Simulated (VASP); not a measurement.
All values below come from PBE GGA, VASP's PBE PAW potentials (set 64) (plane waves; VASP 6.6.1).

A VASP calculation is set up with these files.

### POSCAR
```
ZrSe2
1.0
  1.8997302495  -3.2904295457   0.0000000000
  1.8997302495   3.2904295457   0.0000000000
  0.0000000000   0.0000000000   6.7038627633
Zr Se
1 2
Cartesian
  0.0000000000   0.0000000000   0.0000000000
  1.8997302495   1.0968120422   1.5843107352
  1.8997302495  -1.0968120422   5.1195520281
```

File KPOINTS:
```
Automatic mesh
0
Gamma
7 7 4
0 0 0
```

**INCAR**
```
ALGO=Normal
EDIFF=1E-6
EDIFFG=-0.02
ENCUT=500
GGA=PE
IBRION=2
ISIF=3
ISMEAR=0
LASPH=.TRUE.
LCHARG=.FALSE.
LMAXMIX=4
LREAL=.FALSE.
LWAVE=.FALSE.
NELM=100
NSW=40
PREC=Accurate
PSTRESS=50
SIGMA=0.05
SYSTEM=ZrSe2
```

POTCAR, in this order: Zr_sv Se (PBE.64 set). Program: vasp_std.

Q: What will the output report for the number of irreducible k-points (NKPTS), largest plane-wave count, number of space-group operations, FFT grid (NGX, NGY, NGZ)?

A: 
```json
{
  "number of irreducible k-points (NKPTS)": "28",
  "largest_plane_wave_count": "2145",
  "number_of_space_group_operations": "12",
  "FFT grid (NGX, NGY, NGZ)": "28 × 28 × 50"
}
```

The compound is ZrSe2 in the 1T layered structure. This run relaxes it under an external pressure of 5 GPa. Symmetry was kept, so distortions that lower it aren't found.
